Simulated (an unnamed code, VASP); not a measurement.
# Ir (Ir(100) film of 5 layers): VASP beside the unnamed code, part 3 of 3

Wanted: the spread between two codes on one cell, functional and k mesh. The cell is taken from a series of runs on this material, whose earlier steps may have relaxed, scaled, displaced or heated it; both programs get it as it stands.

VASP 6.6.1 and the unnamed code.

So far: The starting structure; VASP: zone-centre phonons, PBE.

## Step 3: unnamed code: zone-centre phonons, PBE

Level of this step: the unnamed code beside VASP: Kohn-Sham DFT, plane waves, PBE (unnamed code).

The unnamed code runs on its PAW soft_1 files.

The same cell, functional, mesh and smearing now go to the unnamed code, which takes its cutoff from its data sets.

Contents of input.yaml:

```yaml
crystal:
  lattice:
    - [2.7086245659, 0.0, 0.0]
    - [0.0, 2.7086245659, 0.0]
    - [0.0, 0.0, 39.159999864]
  atoms:
    - { symbol: Ir, position: [0.0, 0.0, 0.1411880841] }
    - { symbol: Ir, position: [0.5, 0.5, 0.1882619493] }
    - { symbol: Ir, position: [0.0, 0.0, 0.2385086832] }
    - { symbol: Ir, position: [0.5, 0.5, 0.288755417] }
    - { symbol: Ir, position: [0.0, 0.0, 0.3358292822] }
  periodic: [true, true, false]
kpoints:
  mp_grid: { grid: [6, 6, 1] }
hamiltonian:
  xc: pbe
  pseudopotentials: { kind: paw, paw: { folder: soft_1 } }
scf:
  occupations: { method: methfessel_paxton, width: 0.2 }
output:
  eigenvalues: true
phonons:
  method: dfpt
  qmesh: [2, 2, 1]
  temperatures: { t_max: 1000, t_step: 50 }
  qpath:
    path: [[0.0, 0.0, 0.0], [0.0, 0.5, 0.0], [0.5, 0.5, 0.0], [0.0, 0.0, 0.0]]
    npoints: 10
  electrical_resistivity:
    mesh: [12, 12, 1]
    temperatures: [20.0, 50.0, 77.0, 100.0, 150.0, 200.0, 300.0, 400.0, 600.0, 800.0]
  electron_occupations: "off"
```

Command:

```console
$ dft run input.yaml --threads 8 --pin off --max-ram 20480MiB --backend cpu --events-out ev --progress --plain --runs-dir out
```

Numbers of over 12 decimals in the logs are rounded to 6 here.

Log:

```text
Warning: crystal.symmetry: narrowed to the stabiliser of the run's FFT grids — unitary ops 16 → 8. A phonons.method: dfpt run fills in the rows of the dynamical matrix that it does not solve by its symmetry operations, which is exact only for operations that map its FFT grids onto themselves: filled in by any other, the frequencies could depend on the order in which like atoms are typed, or, by more than the grids' own error, on where the crystal sits among the grids' points. Excluded: 8 operations. The run can therefore solve more perturbations, solve them on more k-points, or both, and cost more. [rest of the remark cut]
Engine: dft, aarch64-unknown-linux-gnu
Pseudopotentials: kind: paw
Pseudopotential: Ir, paw, valence charge 17, recommended cutoff 420 eV (normal), soft_1/Ir.paw
Functional definition: PBE
  parameter kappa = 0.804
  parameter beta = 0.066725
  exchange = pbe_x(kappa = kappa, mu = beta*pi^2/3)
  correlation = pbe_c(beta = beta)
Crystal: 5 atoms, lattice volume = 287.303 Å³
Basis set: ecut = 420 eV, 5703 PW (Γ), exchange–correlation on 40×40×540 points (8 copies of the dense FFT grid, shifted against one another)
Bands: 51, of which v1, the nominal top of the filled ones, is band 43 counted from 1 (42 counted from 0)
Symmetry: 16 space group operations
k-points: 10 of 36 (irreducible under 8 space group operations)
Non-local potential: Ir, projectors of the file, l = 0: 3, l = 1: 2, l = 2: 2, l = 3: 1
PAW form: soft (Blöchl's): semilocal exchange-correlation on the pseudo side does not see the compensation charge
PAW one-centre angular grid: Ir, 590 points (default); XC on 64 Gauss nodes
Initial density: superposition of atomic densities (neutral atoms: chi_scale 0, normalization atom)
Initial wavefunctions: pseudopotential atomic-orbital guess
Functional: x = pbe(κ = 0.804, μ = 0.219515), c = pbe(β = 0.066725)
iter 1 solved again at ethr=2.79e-3 eV; its pass at ethr=3.10e-3 eV (dr2=2.37e0 eV) is discarded
SCF iter   1: F=—  HF=-59682.063582 eV  |F-HF|=—  |Δ(HF+E_count)|=         —  Δρ=2.45e-2  dr2=2.38e0  ethr=2.79e-3  ⟨swp⟩=1.5  Hψ=4352  notcnv=0
preconditioner: auto → LDOS  [metal: Δε(μ)=0.032 eV  Ē_g=6.376 eV  σ=0.200 eV  W_gap=0.13  n_scr=26 (ndim 8)  ℏωp=14.7 eV  f_vac=0.704  D(μ)=5.20/eV (n_scr^D=22)  β→1.0]
SCF iter   2: F=—  HF=-59682.064761 eV  |F-HF|=—  |Δ(HF+E_count)|=   1.18e-3  S|Δr|=    0.00e0  Δρ=2.08e-2  dr2=2.62e0  ethr=2.79e-3  ⟨swp⟩=4.8  Hψ=1340  notcnv=0
SCF iter   3: F=—  HF=-59681.426465 eV  |F-HF|=—  |Δ(HF+E_count)|=   6.38e-1  S|Δr|=    0.00e0  Δρ=3.54e-3  dr2=6.61e-2  ethr=2.79e-3  ⟨swp⟩=3.3  Hψ=1166  notcnv=0  defer=7
SCF iter   4: F=—  HF=-59681.441458 eV  |F-HF|=—  |Δ(HF+E_count)|=   1.50e-2  S|Δr|=    0.00e0  Δρ=2.30e-3  dr2=1.33e-2  ethr=7.78e-5  ⟨swp⟩=3.7  Hψ=1256  notcnv=0  defer=7
SCF iter   5: F=—  HF=-59681.438255 eV  |F-HF|=—  |Δ(HF+E_count)|=   3.20e-3  S|Δr|=    0.00e0  Δρ=6.73e-4  dr2=1.26e-3  ethr=1.56e-5  ⟨swp⟩=3.6  Hψ=1213  notcnv=0  defer=7
[...]
--- Phonons (Γ-DFPT): 10 representative perturbations + reference (Σ response iterations 97) ---
  ASR residual: 4.378e-5 → 0.000e0 eV/Å²; symmetrization residual: 1.378e-7 eV/Å²
  The last average, over the group as it would stand without the narrowing to the FFT grids, took up to 2.013e-9 eV/Å² of the zone centre's force constants
  ASR residual per site (eV/Å²): 1.41e-5 2.56e-5 4.38e-5 2.56e-5 1.42e-5
  Γ frequencies (cm⁻¹): 0.00 0.00 0.00 54.27 54.27 89.15 100.90 100.90 137.79 137.79 150.44 150.44 153.12 183.01 197.40
--- Phonons (arbitrary-q DFPT): 3 irreducible q on the 2×2×1 mesh ---
  q = [0.0000, 0.0000, 0.0000] (star 1, of the zone-centre solve; hermiticity 1.60e-8, symmetrization 1.92e-12, taken by the last average 1.17e-10): -0.00 0.00 0.00 54.27 54.27 89.15 100.90 100.90 137.79 137.79 150.44 150.44 153.12 183.01 197.40
  q = [0.0000, -0.5000, 0.0000] (star 2, 15 solved perturbations in 240 linear systems a pass and spin channel, the states on 16 of 36 k-point pairs; hermiticity 1.19e-8, symmetrization 4.23e-14, taken by the last average 1.59e-10): 101.52 106.45 107.86 112.72 116.80 116.82 116.95 125.82 135.74 143.51 175.06 187.58 194.70 196.12 203.19
  q = [-0.5000, -0.5000, 0.0000] (star 1, 10 solved perturbations in 130 linear systems a pass and spin channel, the states on 10 of 36 k-point pairs; hermiticity 1.72e-8, symmetrization 2.52e-12, taken by the last average 6.06e-11): 129.00 140.48 152.58 153.07 153.07 158.09 158.09 166.82 166.82 175.47 176.77 176.77 180.60 196.07 196.07
  sum rule: each row above includes the acoustic sum rule's correction from the zone centre's row sums; it moved no ω² by more than (0.25 cm⁻¹)²
  mesh force constants: q→R imaginary residual 1.51e-17; ASR residual 4.378e-5 → 0.000e0 eV/Å²; symmetrization residual 7.105e-15 eV/Å²
  interpolated dispersion: 31 rows × 15 modes
  density of states and harmonic sums: on the 24×24×1 q-mesh, interpolated from the force constants of a 2×2×1 supercell (no non-analytic term)
  largest difference from the sums on the solved wave vectors: F 1.43e-1 eV, S 2.08e-4 and C_V 6.42e-5 eV/K
[...]
mesh   spin    states/(eV spin)  plasma energy (eV)         λ      λ_tr    ħω_log (meV)
        12×12×1                     2.3926              4.0181    0.3022    0.3567          16.775
          6×6×1                     2.3519              4.1579    0.3120    0.4124          17.058
          3×3×1                     2.4955              4.1597    0.3401    0.4614          17.362
  resistivity on the deck's mesh, µΩ·cm:
     T (K)       trace/2  mesh converged            xx            yy            zz    lowest order   relaxation time
     20.00     1.3034e-2              no     1.3034e-2     1.3034e-2      0.0000e0       2.8820e-2         1.5975e-2
     50.00     9.8529e-1              no     9.8529e-1     9.8529e-1      0.0000e0        1.4089e0         9.8415e-1
     77.00      3.4381e0              no      3.4381e0      3.4382e0      0.0000e0        4.0806e0          3.2853e0
    100.00      5.8898e0              no      5.8898e0      5.8898e0      0.0000e0        6.5872e0          5.5453e0
    150.00      1.1085e1              no      1.1085e1      1.1085e1      0.0000e0        1.1896e1          1.0348e1
    200.00      1.5887e1              no      1.5887e1      1.5887e1      0.0000e0        1.6891e1          1.4806e1
    300.00      2.4909e1              no      2.4909e1      2.4909e1      0.0000e0        2.6337e1          2.3192e1
    400.00      3.3632e1              no      3.3632e1      3.3632e1      0.0000e0        3.5558e1          3.1310e1
    600.00      5.1197e1              no      5.1197e1      5.1197e1      0.0000e0        5.4199e1          4.7727e1
    800.00      6.9125e1              no      6.9125e1      6.9125e1      0.0000e0        7.3316e1          6.4577e1
  sheet resistance at 20 K: 0.03328 Ω
  mean free path at 20 K (of a tensor half of its trace): 18684 nm by what each carries, 13071 by the Fermi surface alone
  Hall coefficient in a weak field at 20 K (along the normal): 2.450e-10 m³/C (how far it moves between the two finest meshes is not known); by each state's relaxation time: 2.066e-10 m³/C; by a constant relaxation time: 2.161e-10 m³/C
  sheet resistance at 50 K: 2.516 Ω
  mean free path at 50 K (of a tensor half of its trace): 229 nm by what each carries, 173 by the Fermi surface alone
  Hall coefficient in a weak field at 50 K (along the normal): 2.177e-10 m³/C (how far it moves between the two finest meshes is not known); by each state's relaxation time: 1.980e-10 m³/C; by a constant relaxation time: 2.229e-10 m³/C
  sheet resistance at 77 K: 8.780 Ω
  mean free path at 77 K (of a tensor half of its trace): 60.5 nm by what each carries, 49.6 by the Fermi surface alone
  Hall coefficient in a weak field at 77 K (along the normal): 2.445e-10 m³/C (how far it moves between the two finest meshes is not known); by each state's relaxation time: 2.155e-10 m³/C; by a constant relaxation time: 2.266e-10 m³/C
  sheet resistance at 100 K: 15.04 Ω
  mean free path at 100 K (of a tensor half of its trace): 33.7 nm by what each carries, 28.9 by the Fermi surface alone
  Hall coefficient in a weak field at 100 K (along the normal): 2.533e-10 m³/C (how far it moves between the two finest meshes is not known); by each state's relaxation time: 2.222e-10 m³/C; by a constant relaxation time: 2.290e-10 m³/C
  sheet resistance at 150 K: 28.31 Ω
  mean free path at 150 K (of a tensor half of its trace): 17.3 nm by what each carries, 15.4 by the Fermi surface alone
  Hall coefficient in a weak field at 150 K (along the normal): 2.585e-10 m³/C (how far it moves between the two finest meshes is not known); by each state's relaxation time: 2.260e-10 m³/C; by a constant relaxation time: 2.308e-10 m³/C
  sheet resistance at 200 K: 40.57 Ω
  mean free path at 200 K (of a tensor half of its trace): 11.9 nm by what each carries, 10.7 by the Fermi surface alone
  Hall coefficient in a weak field at 200 K (along the normal): 2.595e-10 m³/C (how far it moves between the two finest meshes is not known); by each state's relaxation time: 2.256e-10 m³/C; by a constant relaxation time: 2.292e-10 m³/C
  sheet resistance at 300 K: 63.61 Ω
  mean free path at 300 K (of a tensor half of its trace): 7.57 nm by what each carries, 6.84 by the Fermi surface alone
  Hall coefficient in a weak field at 300 K (along the normal): 2.539e-10 m³/C (how far it moves between the two finest meshes is not known); by each state's relaxation time: 2.172e-10 m³/C; by a constant relaxation time: 2.225e-10 m³/C
  sheet resistance at 400 K: 85.88 Ω
  mean free path at 400 K (of a tensor half of its trace): 5.60 nm by what each carries, 5.07 by the Fermi surface alone
  Hall coefficient in a weak field at 400 K (along the normal): 2.511e-10 m³/C (how far it moves between the two finest meshes is not known); by each state's relaxation time: 2.120e-10 m³/C; by a constant relaxation time: 2.159e-10 m³/C
  sheet resistance at 600 K: 130.7 Ω
  mean free path at 600 K (of a tensor half of its trace): 3.68 nm by what each carries, 3.33 by the Fermi surface alone
  Hall coefficient in a weak field at 600 K (along the normal): 2.518e-10 m³/C (how far it moves between the two finest meshes is not known); by each state's relaxation time: 2.096e-10 m³/C; by a constant relaxation time: 2.072e-10 m³/C
  sheet resistance at 800 K: 176.5 Ω
  mean free path at 800 K (of a tensor half of its trace): 2.72 nm by what each carries, 2.46 by the Fermi surface alone
  Hall coefficient in a weak field at 800 K (along the normal): 2.569e-10 m³/C (how far it moves between the two finest meshes is not known); by each state's relaxation time: 2.129e-10 m³/C; by a constant relaxation time: 2.034e-10 m³/C
  the resistivity times a path that all electrons share, by the Fermi surface of the deck's mesh alone (half of the trace): 1.704e-15 Ω·m²
  not converged in the mesh (λ; λ_tr; the resistivity at 20 K by 4.74 %; the resistivity at 50 K by 7.70 %; the resistivity at 77 K by 12.80 %; the resistivity at 100 K by 13.41 %; the resistivity at 150 K by 14.06 %; the resistivity at 200 K by 12.81 %; the resistivity at 300 K by 12.71 %; the resistivity at 400 K by 12.52 %; the resistivity at 600 K by 11.76 %; the resistivity at 800 K by 11.15 %): between neighbou [...]
  vibrations of 4 cells: unjudged by the run; compare a larger repeat
  the changes of the potential over all sites missed a rigid shift's by 0.05 % (the site terms' by 0.01 %)
  between the force constants' wavevectors the phonons are obtained by Fourier interpolation alone: phonons.electron_occupations is off
```

Elapsed: 4.8 min, on 8 threads of Arm Neoverse V2, shared host; peak memory 3.3 GiB.

In the SCF lines HF is the Harris–Foulkes energy and dr2 the Hartree energy of the density residual, in eV; the loop may stop once dr2 is under the threshold and the program's other checks hold. Hψ counts applications of the Hamiltonian.

## Step 4: Comparison

Known differences besides the potentials themselves: the unnamed code cuts the interaction across the vacuum, VASP repeats the sheet without a dipole correction; VASP's run holds the zone centre alone; the data sets hold 85 valence electrons in the unnamed code (on its PAW soft_1 files) and 45 in VASP; the cutoff is 420 eV in the unnamed code and 500 eV in VASP. Total energies have different zeros and are not compared.

The two programs side by side:

```csv
quantity,unnamed code,VASP,difference
optical mode 1 to 2 (cm⁻¹),54.3,54.1,+0.28 %
optical mode 3 (cm⁻¹),89.2,89.5,-0.37 %
optical mode 4 to 5 (cm⁻¹),100.9,101.2,-0.28 %
optical mode 6 to 7 (cm⁻¹),137.8,138.1,-0.25 %
optical mode 8 to 9 (cm⁻¹),150.4,151.2,-0.51 %
optical mode 10 (cm⁻¹),153.1,154.0,-0.55 %
optical mode 11 (cm⁻¹),183.0,184.2,-0.66 %
optical mode 12 (cm⁻¹),197.4,198.8,-0.71 %
```

Modes are paired by rising frequency, not by their patterns, so a pair may set unlike modes beside each other; they are those without the splitting of longitudinal modes. Where the cell holds vacuum, a pressure given here is an average over it and none of the material.

## Step 5: Summary of results

| Item | Value |
| --- | --- |
| r.m.s. difference of the optical zone-centre modes, each program's sorted by frequency (zone-centre phonons, PBE) | 0.70 cm⁻¹ |
| difference in optical mode 12 (zone-centre phonons, PBE) | -0.7 % |

The r.m.s. difference of the optical zone-centre modes, each program's sorted by frequency is 0.70 cm⁻¹ (zone-centre phonons, PBE). The data sets hold unlike numbers of valence electrons (85 in the unnamed code and 45 in VASP), so part of the differences may come from the potentials. Among the rows given in per cent, the largest difference of the zone-centre phonons, PBE pair is in optical mode 12, -0.7 %. How closely two codes agree says nothing of how well the functional describes the real material.

[Lines on the potential files, build, host, timing and source positions are cut from VASP's logs without a mark.]

[Logs are printed without paths, hosts, clocks, repeated set-up lines and the standing remarks that a program may print on its own settings, such as how far it seeks lower states.]

[Hosts, paths, dates, database ids (printed as entryN), source tags and the programs' standing remarks are cut or masked in the printed files.]

[VASP runs that did not converge can be left out without a line of their own.]
